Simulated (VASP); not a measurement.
Given:

```xyz
2
Lattice="2.8390 0.0000 0.0000 0.0000 2.8390 0.0000 0.0000 0.0000 2.8390" Properties=species:S:1:pos:R:3 pbc="T T T"
Fe     0.0000     0.0000     0.0000
Co     1.4195     1.4195     1.4195
```

The numbers are results of PBE GGA, VASP's PBE PAW potentials (set 64) (plane waves; VASP 6.6.1), not measurements. Run with 400 eV cut-off, 12×12×12 Γ-centred mesh, first-order Methfessel-Paxton smearing of 0.10 eV, potentials Fe Co.

The run has a spin-polarised start.

Q: Predict the cell moment, energy per atom (σ→0), band gap (on the k-mesh) with the smallest direct gap where there is one.

A: 
```
Quantity                                                    Result
------------------------  ----------------------------------------
band gap (on the k-mesh)  none (metal, semimetal or under 0.01 eV)
cell moment                                                4.54 μB
energy per atom (σ→0)                               -7.704 eV/atom
```

Q: Give the moment on each site (PAW-sphere projection).

A: 
| site | moment (μB) |
|---|---|
| Fe1 | 2.78 |
| Co2 | 1.77 |

The absolute energy has meaning only against runs of the same code, potentials and settings.

The structure comes from a computed database's FeCo entry (Pm-3m); how it stands against other phases isn't given here. A relaxation of cell and atoms at this level met its force criterion at the first step, with a pressure of only 0.04 GPa, so the cell stayed as given.
